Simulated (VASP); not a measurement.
Output of a VASP run:

File OSZICAR:
```
       N       E                     dE             d eps       ncg     rms          rms(c)
DAV:   1     0.592060712278E+02    0.59206E+02   -0.48055E+03  5184   0.314E+02
DAV:   2    -0.579585007719E+01   -0.65002E+02   -0.61694E+02  6348   0.957E+01
DAV:   3    -0.827728226993E+01   -0.24814E+01   -0.24513E+01  6856   0.146E+01
DAV:   4    -0.833809994618E+01   -0.60818E-01   -0.60761E-01  6804   0.195E+00
DAV:   5    -0.833837854532E+01   -0.27860E-03   -0.27859E-03  6440   0.138E-01    0.158E+01
DAV:   6    -0.824664329094E+01    0.91735E-01   -0.32366E-02  6168   0.826E-01    0.958E+00
DAV:   7    -0.825085428893E+01   -0.42110E-02   -0.76213E-02  6792   0.102E+00    0.753E-01
DAV:   8    -0.824970982077E+01    0.11445E-02   -0.69072E-03  5784   0.253E-01    0.361E-01
DAV:   9    -0.825004902504E+01   -0.33920E-03   -0.39707E-04  6472   0.605E-02    0.766E-02
DAV:  10    -0.825013743365E+01   -0.88409E-04   -0.40043E-05  6052   0.164E-02    0.227E-02
DAV:  11    -0.825016058276E+01   -0.23149E-04   -0.20487E-05  5988   0.132E-02    0.256E-02
DAV:  12    -0.825016053161E+01    0.51148E-07   -0.55309E-07  6292   0.211E-03
   1 F= -.89393078E+01 E0= -.89393078E+01  d E =-.112934E-13
 imaginary and real dielectric function
```

File OUTCAR:
```
------------------------ aborting loop because EDIFF is reached ----------------------------------------
 Edisp (eV)   -0.68915
  FORCE on cell =-STRESS in cart. coord.  units (eV):
  Direction    XX          YY          ZZ          XY          YZ          ZX
  --------------------------------------------------------------------------------------
  Total       0.00131     0.00131     0.00131     0.00000     0.00000    -0.00000
  in kB       0.02898     0.02898     0.02898     0.00000     0.00000    -0.00000
  external pressure =        0.03 kB  Pullay stress =        0.00 kB
  volume of cell :       72.61
      direct lattice vectors                 reciprocal lattice vectors
     0.000000000  3.311237786  3.311237786    -0.151000934  0.151000934  0.151000934
     3.311237786  0.000000000  3.311237786     0.151000934 -0.151000934  0.151000934
     3.311237786  3.311237786  0.000000000     0.151000934  0.151000934 -0.151000934
 POSITION                                       TOTAL-FORCE (eV/Angst)
 -----------------------------------------------------------------------------------
      0.00000      0.00000      0.00000         0.000000     -0.000000      0.000000
      3.31124      3.31124      3.31124        -0.000000      0.000000     -0.000000
 -----------------------------------------------------------------------------------
    total drift:                                0.000000     -0.000000     -0.000000
  FREE ENERGIE OF THE ION-ELECTRON SYSTEM (eV)
  ---------------------------------------------------
  free  energy   TOTEN  =        -8.9393078139 eV

  energy  without entropy=       -8.9393078139  energy(sigma->0) =       -8.93930781

 plasma frequency squared (from intraband transitions) (eV^2)
  --------------------------------------------------------------------------------------
       0.000       0.000      -0.000
       0.000       0.000      -0.000
       0.000       0.000       0.000

 plasma frequency squared (from interband transitions, int dw w eps(2)(w)) (eV^2)
  --------------------------------------------------------------------------------------
     289.790       0.000       0.000      -0.000      -0.000       0.000
       0.000       0.000     289.790       0.000       0.000      -0.000
      -0.000      -0.000       0.000       0.000     289.790       0.000
```
(Selected blocks of OUTCAR.)

### POSCAR
```
SrTe
1
    0.0000000000     3.3112377860     3.3112377860
    3.3112377860     0.0000000000     3.3112377860
    3.3112377860     3.3112377860     0.0000000000
Sr Te
1 1
Direct
  0.0000000000   0.0000000000   0.0000000000
  0.5000000000   0.5000000000   0.5000000000
```

Question: Reconstruct the remaining input files.

Answer: This is not unique; one that fits is the input of the run itself, PBE GGA with D3 dispersion (Becke-Johnson damping), plane waves, VASP's PBE PAW potentials (set 64).

### INCAR
```
! general
SYSTEM   =  SrTe
PREC     =  Accurate
ENCUT    =  400
LREAL    =  .FALSE.
LASPH    =  .TRUE.
NBANDS   =  36

! electronic loop
EDIFF    =  1E-7
NELM     =  100
ALGO     =  Normal
LMAXMIX  =  4

! smearing
ISMEAR   =  0
SIGMA    =  0.01

! functional
GGA      =  PE
IVDW     =  12

! output
LWAVE    =  .FALSE.
LCHARG   =  .FALSE.
NEDOS    =  1001

! other
LOPTICS  =  .TRUE.
CSHIFT   =  0.1
```

### KPOINTS
```
Automatic mesh
0
Gamma
12 12 12
0 0 0
```

POTCAR, in this order: Sr_sv Te (PBE.64 set). Program: vasp_std.

The structure comes from a measured SrTe entry (Fm-3m) of the Crystallography Open Database, whose conditions weren't checked. It was relaxed first, which changed the volume by +7 %.
